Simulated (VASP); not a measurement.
Here is the system:

```
CELL_PARAMETERS angstrom
     -1.65270     1.65270     1.65270
      1.65270    -1.65270     1.65270
      1.65270     1.65270    -1.65270
ATOMIC_POSITIONS crystal
  Nb 0.00000 0.00000 0.00000
```

Level of theory: PBE GGA, VASP's PBE PAW potentials (set 64) (plane waves; VASP 6.6.1). Run with 480 eV cut-off, 14×14×14 Γ-centred mesh, first-order Methfessel-Paxton smearing of 0.10 eV, potentials Nb_sv.

Each row applies one change to this cell, which was relaxed at other settings and keeps the small stress of the first row; at a fixed cut-off the stress holds a Pulay part, so it need not integrate to ΔE exactly. Stress is in GPa, positive when the cell is compressed.

```csv
change,ΔE (meV/atom),σxx,σyy,σzz,"largest shear component, with its sign (GPa)",largest force (eV/Å)
none,0.0,0.49,0.49,0.49,0.00,0.000
isotropic strain of +4.0 %,112.7,-15.59,-15.59,-15.59,0.00,0.000
biaxial strain of +2.0 % in the xy plane,12.8,-6.37,-6.37,-4.21,0.00,0.000
uniaxial strain of +1.0 % along x,0.5,-1.83,-0.78,-0.78,0.00,0.000
biaxial strain of +3.0 % in the yz plane,30.4,-6.43,-9.41,-9.41,0.00,0.000
uniaxial strain of +3.0 % along y,8.7,-3.28,-6.01,-3.28,0.00,0.000
biaxial strain of -1.5 % in the yz plane,12.1,4.66,6.39,6.39,0.00,0.000
biaxial strain of +0.5 % in the yz plane,0.2,-0.75,-1.33,-1.33,0.00,0.000
isotropic strain of -1.0 %,11.1,5.79,5.79,5.79,0.00,0.000
```

Failed runs are left out, and for metals the shear rows, which the mesh's noise covers.

The compound is Nb in the bcc structure.
